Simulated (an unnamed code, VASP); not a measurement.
# TiTe2 in two plane-wave programs

One calculation is typed for both programs; each brings its own data sets. How far apart do they land? The cell is generated by rule, not measured, and may not be a known phase. The cell is taken from a series of runs on this material, whose earlier steps may have relaxed, scaled, displaced or heated it; both programs get it as it stands.

Main program and level: unnamed code; plane waves, with VASP 6.6.1 beside it; PBEsol.

The structure was built from a prototype and need not be the compound's stable phase.

### 1. The starting structure

The structure is tetragonal, space group P4_2/mnm (No. 136). The conventional cell has a = 6.559 Å, b = 6.559 Å, c = 4.231 Å, α = 90.00°, β = 90.00°, γ = 90.00°. Ti has 6 Te at 2.78 to 2.83 Å nearest. Nearest to Te lie 3 Ti at 2.78 to 2.83 Å. Farther neighbours and most contacts between anions are not listed.

### 2. VASP: single point, PBEsol

With cell and atoms fixed, the geometry can't cause a difference; cores, projectors, grids and the points listed under the comparison can.

Lines of VASP's logs that name or quote its potential files are left out.

INCAR

```
SYSTEM = TiTe2
PREC = Accurate
ENCUT = 500
EDIFF = 1E-06
NELM = 120
ISMEAR = 0
SIGMA = 0.1
LREAL = .FALSE.
ALGO = Normal
GGA = PS
NBANDS = 30
LASPH = .TRUE.
LORBIT = 11
LWAVE = .FALSE.
LCHARG = .FALSE.
ISIF = 2
GGA_COMPAT = .FALSE.
KPAR = 2
```

POSCAR

```
TiTe2
1.0
    6.5589500000      0.0000000000      0.0000000000
    0.0000000000      6.5589500000      0.0000000000
    0.0000000000      0.0000000000      4.2305200000
Ti Te
2 4
Direct
    0.0000000000      0.0000000000      0.0000000000
    0.5000000000      0.5000000000      0.5000000000
    0.3050000000      0.3050000000      0.0000000000
    0.6950000000      0.6950000000      0.0000000000
    0.8050000000      0.1950000000      0.5000000000
    0.1950000000      0.8050000000      0.5000000000
```

KPOINTS

```
Automatic mesh
0
Gamma
4 4 4
0 0 0
```

Potentials, in the order of the species: Ti_sv and Te (PBE family, release 64).

Started as:

```console
> mpirun -np 2 vasp_std
```

Numbers of over 12 decimals in the logs are rounded to 6 here.

Log:

```text
[banner, memory and clock lines left out]
running    2 mpi-ranks, on    1 nodes
 distrk:  each k-point on    1 cores,    2 groups
 distr:  one band on    1 cores,    1 groups

 POSCAR found type information on POSCAR TiTe
 POSCAR found :  2 types and       6 ions
|                                                                             |
|               ----> ADVICE to this user running VASP <----                  |
|                                                                             |
|     You enforced a specific xc type in the INCAR file but a different       |
|     [... a line on the potential file left out ...]
|     I HOPE YOU KNOW WHAT YOU ARE DOING!                                     |
|                                                                             |

 LDA part: xc-table for (Slater+PW92), standard interpolation
 POSCAR, INCAR and KPOINTS ok, starting setup
 FFT: planning ... GRIDC
 FFT: planning ... GRID_SOFT
 FFT: planning ... GRID
 WAVECAR not read
 entering main loop
       N       E                     dE             d eps       ncg     rms          rms(c)
DAV:   1     0.429378639884E+03    0.42938E+03   -0.20362E+04  1112   0.143E+03
DAV:   2     0.174490219371E+02   -0.41193E+03   -0.39931E+03  1172   0.380E+02
DAV:   3    -0.356150388374E+02   -0.53064E+02   -0.50759E+02  1818   0.120E+02
DAV:   4    -0.395922618347E+02   -0.39772E+01   -0.39554E+01  1600   0.286E+01
DAV:   5    -0.398192715568E+02   -0.22701E+00   -0.22694E+00  1530   0.574E+00    0.161E+01
DAV:   6    -0.416028592807E+02   -0.17836E+01   -0.74142E+01  1406   0.508E+01    0.276E+01
DAV:   7    -0.348429214225E+02    0.67599E+01   -0.77852E+01  1438   0.494E+01    0.103E+01
DAV:   8    -0.343813209251E+02    0.46160E+00   -0.26999E+00  1266   0.850E+00    0.683E+00
DAV:   9    -0.338675214552E+02    0.51380E+00   -0.58020E+00  1458   0.140E+01    0.470E+00
DAV:  10    -0.336431126634E+02    0.22441E+00   -0.11174E+00  1488   0.612E+00    0.109E+00
DAV:  11    -0.337156621668E+02   -0.72550E-01   -0.20450E-01  1590   0.251E+00    0.226E+00
DAV:  12    -0.336629309684E+02    0.52731E-01   -0.50960E-02  1466   0.138E+00    0.139E+00
DAV:  13    -0.336409734694E+02    0.21957E-01   -0.40876E-02  1694   0.102E+00    0.520E-01
DAV:  14    -0.336400207925E+02    0.95268E-03   -0.31711E-03  1702   0.235E-01    0.329E-01
DAV:  15    -0.336395730982E+02    0.44769E-03   -0.39828E-04  1650   0.983E-02    0.266E-01
DAV:  16    -0.336393493031E+02    0.22380E-03   -0.25487E-04  1514   0.941E-02    0.170E-01
DAV:  17    -0.336392325057E+02    0.11680E-03   -0.16224E-04  1670   0.681E-02    0.891E-02
DAV:  18    -0.336392184198E+02    0.14086E-04   -0.19576E-05  1636   0.228E-02    0.632E-02
DAV:  19    -0.336392120155E+02    0.64044E-05   -0.53128E-06  1192   0.105E-02    0.406E-02
DAV:  20    -0.336392094338E+02    0.25817E-05   -0.26394E-06  1018   0.925E-03    0.261E-02
DAV:  21    -0.336392090126E+02    0.42119E-06   -0.32047E-07   702   0.359E-03
   1 F= -.33639209E+02 E0= -.33631163E+02  d E =-.160930E-01
```

OUTCAR, selected parts (step 2):

```text
ion  position               nearest neighbor table
   1  0.000  0.000  0.000-   5 2.78   6 2.78   5 2.78   6 2.78   3 2.83   4 2.83
   2  0.500  0.500  0.500-   3 2.78   4 2.78   3 2.78   4 2.78   5 2.83   6 2.83
   3  0.305  0.305  0.000-   2 2.78   2 2.78   1 2.83   4 3.62
   4  0.695  0.695  0.000-   2 2.78   2 2.78   1 2.83   3 3.62
   5  0.805  0.195  0.500-   1 2.78   1 2.78   2 2.83   6 3.62
   6  0.195  0.805  0.500-   1 2.78   1 2.78   2 2.83   5 3.62

  LATTYP: Found a simple tetragonal cell.
 ALAT       =     6.5589500000
 C/A-ratio  =     0.6449995807

 Subroutine GETGRP returns: Found 16 space group operations
 (whereof  8 operations were pure point group operations)

The static configuration has the point symmetry D_2h.
 The point group associated with its full space group is D_4h.

 Found     18 irreducible k-points:

   k-points           NKPTS =     18   k-points in BZ     NKDIM =     18   number of bands    NBANDS=     30

   dimension x,y,z NGX =    48 NGY =   48 NGZ =   32
   dimension x,y,z NGXF=    96 NGYF=   96 NGZF=   64

   ENCUT  =  500.0 eV  36.75 Ry    6.06 a.u.  11.96 11.96  7.71*2*pi/ulx,y,z

   NELECT =      48.0000    total number of electrons

 k-points in reciprocal lattice and weights: Automatic mesh
   0.00000000  0.00000000  0.00000000       0.016
   0.25000000  0.00000000  0.00000000       0.062
   0.50000000  0.00000000  0.00000000       0.031
   0.25000000  0.25000000  0.00000000       0.062
   0.50000000  0.25000000  0.00000000       0.062
   0.50000000  0.50000000  0.00000000       0.016
   0.00000000  0.00000000  0.25000000       0.031
   0.25000000  0.00000000  0.25000000       0.125
   0.50000000  0.00000000  0.25000000       0.062
[...]
0.50000000  0.25000000  0.50000000       0.062
   0.50000000  0.50000000  0.50000000       0.016

 average (electrostatic) potential at core
       1 -76.2574       2 -76.2574       3 -88.5915       4 -88.5915       5 -88.5915
       6 -88.5915

 E-fermi :   5.3600

 k-point     1 :       0.0000    0.0000    0.0000
  band No.  band energies     occupation
    ...
     19       2.9875      2.00000
     20       3.2484      2.00000
     21       5.1430      1.99785
     22       5.3607      0.99222
     23       5.3715      0.87012
     24       5.4504      0.20067
     25       5.5156      0.02775
     26       5.5156      0.02775
     27       5.9396      0.00000
     28       5.9396      0.00000
    ...

 k-point     2 :       0.2500    0.0000    0.0000
  band No.  band energies     occupation
    ...
     20       3.4883      2.00000
     21       4.5258      2.00000
     22       4.7104      2.00000
     23       5.0250      2.00000
     24       5.3971      0.59915
     25       5.6278      0.00015
     26       5.6360      0.00009
     27       5.7246      0.00000
     28       5.9344      0.00000
     29       6.1866      0.00000
    ...

 k-point     3 :       0.5000    0.0000    0.0000
  band No.  band energies     occupation
    ...
     20       3.1279      2.00000
     21       4.0140      2.00000
     22       4.0140      2.00000
     23       4.9972      2.00000
     24       4.9972      2.00000
     25       5.6129      0.00035
     26       5.6129      0.00035
     27       5.9006      0.00000
     28       5.9006      0.00000
     29       6.3818      0.00000
    ...

  Total       -3.3861354     -3.3861354     -8.9499352      0.0000000      0.0000000      0.0000000
  in kB      -29.8093503    -29.8093503    -78.7894520      0.0000000      0.0000000      0.0000000
  external PRESSURE =     -46.1360509 kB  Pullay stress =       0.0000000 kB

  energy-cutoff  :      500.00
  volume of cell :      182.00
      direct lattice vectors                 reciprocal lattice vectors
     6.558950000  0.000000000  0.000000000     0.152463428  0.000000000  0.000000000
     0.000000000  6.558950000  0.000000000     0.000000000  0.152463428  0.000000000
     0.000000000  0.000000000  4.230520000     0.000000000  0.000000000  0.236377561

 POSITION                                       TOTAL-FORCE (eV/Angst)
 -----------------------------------------------------------------------------------
      0.00000      0.00000      0.00000         0.000000      0.000000      0.000000
      3.27948      3.27948      2.11526         0.000000      0.000000      0.000000
      2.00048      2.00048      0.00000        -0.024568     -0.024568      0.000000
      4.55847      4.55847      0.00000         0.024568      0.024568      0.000000
      5.27995      1.27900      2.11526        -0.024568      0.024568      0.000000
      1.27900      5.27995      2.11526         0.024568     -0.024568      0.000000
 -----------------------------------------------------------------------------------
    total drift:                                0.000000     -0.000000     -0.000000

  FREE ENERGIE OF THE ION-ELECTRON SYSTEM (eV)
  ---------------------------------------------------
  free  energy   TOTEN  =       -33.6392090126 eV

  energy  without entropy=      -33.6231160486  energy(sigma->0) =      -33.63116253

 total charge
# of ion       s       p       d       tot
------------------------------------------
    1        2.170   6.108   1.824  10.101
    2        2.170   6.108   1.824  10.101
    3        1.366   1.996   0.028   3.390
    4        1.366   1.996   0.028   3.390
    5        1.366   1.996   0.028   3.390
    6        1.366   1.996   0.028   3.390
--------------------------------------------------
tot          9.804  20.198   3.759  33.761

[... 3 further parts left out ...]
```

This run has no spin polarisation, so a moment on Ti, if there is one, isn't seen. The k-mesh is coarse for a metal.

### 3. The unnamed code: single point, PBEsol

The unnamed code runs on its default PAW (the set named soft_2) files.

The same cell, functional, mesh and smearing now go to the unnamed code, which takes its cutoff from its data sets.

input.yaml

```yaml
crystal:
  lattice:
    - [6.55895, 0.0, 0.0]
    - [0.0, 6.55895, 0.0]
    - [0.0, 0.0, 4.23052]
  atoms:
    - { symbol: Ti, position: [0.0, 0.0, 0.0] }
    - { symbol: Ti, position: [0.5, 0.5, 0.5] }
    - { symbol: Te, position: [0.305, 0.305, 0.0] }
    - { symbol: Te, position: [0.695, 0.695, 0.0] }
    - { symbol: Te, position: [0.805, 0.195, 0.5] }
    - { symbol: Te, position: [0.195, 0.805, 0.5] }
kpoints:
  mp_grid: { grid: [4, 4, 4] }
hamiltonian:
  xc: pbesol
scf:
  occupations: { method: gaussian, width: 0.1 }
output:
  forces: true
  stress: true
  eigenvalues: true
```

Started as:

```console
> dft run input.yaml --threads 8 --pin off --max-ram 14336MiB --backend cpu --events-out ev --progress --plain --runs-dir out
```

Log:

```text
Engine: dft, aarch64-unknown-linux-gnu
Pseudopotentials: kind: paw
Pseudopotential: Ti, paw, valence charge 12, recommended cutoff 420 eV (normal), Ti.paw
Pseudopotential: Te, paw, valence charge 16, recommended cutoff 420 eV (normal), Te.paw
Functional definition: PBEsol
  exchange = pbesol_x
  correlation = pbesol_c
Crystal: 6 atoms, lattice volume = 181.996 Å³
Basis set: ecut = 420 eV, 3523 PW (Γ), exchange–correlation on 90×90×60 points (8 copies of the dense FFT grid, shifted against one another)
Bands: 53, of which v1, the nominal top of the filled ones, is band 44 counted from 1 (43 counted from 0)
Symmetry: 16 space group operations
Space group: P42/mnm (ITA 136), of the structure as read, at distance tolerance 5.7e-5 Å
k-points: 18 of 64
Non-local potential: Ti, projectors of the file, l = 0: 3, l = 1: 2, l = 2: 3, l = 3: 1
Non-local potential: Te, projectors of the file, l = 0: 2, l = 1: 2, l = 2: 2, l = 3: 2
PAW form: soft (Blöchl's): semilocal exchange-correlation on the pseudo side does not see the compensation charge
PAW frozen core: Ti, regenerated for the run's functional, and the local potential with it (the file was generated under x = pbe(κ = 0.804, μ = 0.219515), c = pbe(β = 0.066725))
PAW frozen core: Te, regenerated for the run's functional, and the local potential with it (the file was generated under x = pbe(κ = 0.804, μ = 0.219515), c = pbe(β = 0.066725))
PAW one-centre angular grid: Ti, 590 points (default); XC on 64 Gauss nodes
PAW one-centre angular grid: Te, 590 points (default); XC on 64 Gauss nodes
Initial density: superposition of atomic densities (neutral atoms: chi_scale 0, normalization atom), corrected by the library's trained network
Initial wavefunctions: pseudopotential atomic-orbital guess
Functional: x = pbesol(κ = 0.804, μ = 0.123457), c = pbesol(β = 0.046)
SCF iter   1: F=—  HF=-32556.725947 eV  |F-HF|=—  |Δ(HF+E_count)|=         —  Δρ=6.38e-3  dr2=8.86e-2  ethr=1.77e-3  ⟨swp⟩=7.3  Hψ=3679  notcnv=0
preconditioner: auto → LDOS  [metal: Δε(μ)=0.033 eV  Ē_g=5.728 eV  σ=0.100 eV  W_gap=0.18  n_scr=38 (ndim 8)  ℏωp=15.6 eV  f_vac=0.038  D(μ)=2.92/eV (n_scr^D=10)  β→1.0]
SCF iter   2: F=—  HF=-32556.734229 eV  |F-HF|=—  |Δ(HF+E_count)|=   8.28e-3  Δρ=9.24e-3  dr2=2.66e-1  ethr=1.01e-4  ⟨swp⟩=2.1  Hψ=2025  notcnv=0  defer=27
SCF iter   3: F=—  HF=-32556.712322 eV  |F-HF|=—  |Δ(HF+E_count)|=   2.19e-2  Δρ=1.33e-3  dr2=7.53e-3  ethr=1.01e-4  ⟨swp⟩=2.0  Hψ=1240  notcnv=0  defer=27
SCF iter   4: F=—  HF=-32556.711762 eV  |F-HF|=—  |Δ(HF+E_count)|=   5.59e-4  Δρ=3.79e-4  dr2=3.35e-4  ethr=8.56e-6  ⟨swp⟩=2.1  Hψ=1057  notcnv=0  defer=27
SCF iter   5: F=—  HF=-32556.711696 eV  |F-HF|=—  |Δ(HF+E_count)|=   6.60e-5  Δρ=1.17e-4  dr2=3.56e-5  ethr=3.80e-7  ⟨swp⟩=2.0  Hψ=1685  notcnv=0  defer=27
SCF iter   6: F=—  HF=-32556.711634 eV  |F-HF|=—  |Δ(HF+E_count)|=   6.25e-5  Δρ=1.59e-5  dr2=2.43e-7  ethr=4.04e-8  ⟨swp⟩=2.5  Hψ=1439  notcnv=0  defer=27
SCF iter   7: F=-32556.711634 eV  HF=-32556.711634 eV  |F-HF|=1.24e-7  |Δ(HF+E_count)|=   2.02e-7  Δρ=7.58e-6  dr2=8.74e-8  ethr=1.14e-10  ⟨swp⟩=10.8  Hψ=4204  notcnv=0
SCF 1 converged in 7 iterations: F = -32556.711634 eV  dr2 = 8.74e-8
  greatest PAW one-centre occupation: 0.999 electrons in one spin orbital (limit 2), on the Ti atom at site 1 (counted from 0), in its partial waves of l = 0
SCF converged after 7 iterations
Free energy (F): -32556.711634 eV
Harris-Foulkes:  -32556.711634 eV  (|F-HF|=1.24e-7)
Internal energy: -32556.695552 eV  (E = F + TS)
E sigma→0 (E₀):  -32556.703593 eV
Entropy (-TS):   -0.016082 eV (-2.680 meV/atom)
Fermi energy:    8.402087 eV
--- Per-component energies (eV) ---
  E_band       = -1500.131495
  E_kinetic    = 1260.636072
  E_local      = -7557.553381  (includes V_loc(G=0)·N_el)
  E_nonlocal   = -1211.420063
  E_hartree    = 4263.890988
  E_xc         = -683.839699
  E_vxc        = -655.820209  (∫ρ·V_xc dr)
  E_paw        = -20384.974018  (= ΣΔE_a)
  E_vpaw       = -1863.778090  (= ΣTr[D̂ρ^β])
  E_aug_tail   = -0.000576  (compensation charges beyond the density's cutoff)
  E_ewald      = -8245.212904
  E_core_change = 1.778029  (= ΣΔE_core)
  E_smearing   = -0.016082  (= −TS)
  E_closure    = 0.000000  (closes the sum)
  Σ components = -32556.711634   (vs F -32556.711634, Δ=0.00e0)
--- Forces (eV/Å), atoms counted from 1 ---
  atom   1  Ti     0.00000000    -0.00000000     0.00000000
  atom   2  Ti    -0.00000000     0.00000000     0.00000000
  atom   3  Te    -0.02133228    -0.02133228     0.00000000
  atom   4  Te     0.02133228     0.02133228     0.00000000
  atom   5  Te    -0.02133228     0.02133228     0.00000000
  atom   6  Te     0.02133228    -0.02133228     0.00000000
  max |Σ_I F_I| component: 6.94e-18 eV/Å
--- Stress (GPa, compression-positive) ---
       -2.984153       0.000000       0.000000
        0.000000      -2.984153       0.000000
        0.000000       0.000000      -7.884358
  P = ⅓ Tr σ = -4.6176 GPa (-46.176 kbar)
--- Band table (eV; the first three rows and the last of 18) ---
  k-point 0: bands = [... 40 lower, 8.1854, 8.4033, 8.4058, 8.4931, 8.5594, 8.5594, 8.9747, 8.9747, ... 5 higher]
  k-point 1: bands = [... 40 lower, 6.3902, 7.3833, 7.3833, 8.1773, 8.6352, 8.7189, 8.8414, 9.5694, ... 5 higher]
  k-point 2: bands = [... 40 lower, 6.3589, 6.3589, 6.8340, 6.8340, 8.8038, 8.8038, 9.2009, 9.2009, ... 5 higher]
  k-point 17: bands = [... 40 lower, 7.4277, 7.4277, 7.9002, 7.9002, 8.8281, 8.8281, 9.0321, 9.0321, ... 5 higher]
```

Wall time 2.3 s (8 threads of Arm Neoverse V1, shared host).

The run ends at a pressure of -4.62 GPa, with forces up to 0.030 eV/Å.

### 4. Comparison

Known differences besides the potentials themselves: the data sets hold 88 valence electrons in the unnamed code (on its default PAW (the set named soft_2) files) and 48 in VASP; the cutoff is 420 eV in the unnamed code and 500 eV in VASP; the unnamed code makes its cores anew for this functional, VASP keeps those of its PBE data sets. Total energies have different zeros and are not compared.

Compared:

```
      quantity  unnamed  VASP  difference
pressure (GPa)   -4.62  -4.61        0.00
```

The largest component of a force difference here is 3 meV/Å. VASP's last cycles still show a density residual of 3e-03, so its state may not be settled.

### 5. Summary of results

```
difference in pressure (single point, PBEsol) : -0.0039 GPa
```

What this shows: The difference in pressure is -0.0039 GPa (single point, PBEsol), within the 1 GPa picked in this series as the mark of a large difference. The data sets hold unlike numbers of valence electrons (88 in the unnamed code and 48 in VASP), so part of the differences may come from the potentials. How closely two codes agree says nothing of how well the functional describes the real material.

[Lines on the potential files, build, host, timing and source positions are cut from VASP's logs without a mark.]

[Logs are printed without paths, hosts, clocks, repeated set-up lines and the standing remarks that a program may print on its own settings, such as how far it seeks lower states.]

[Hosts, paths, dates, database ids (printed as entryN), source tags and the programs' standing remarks are cut or masked in the printed files.]

[VASP runs that did not converge can be left out without a line of their own.]
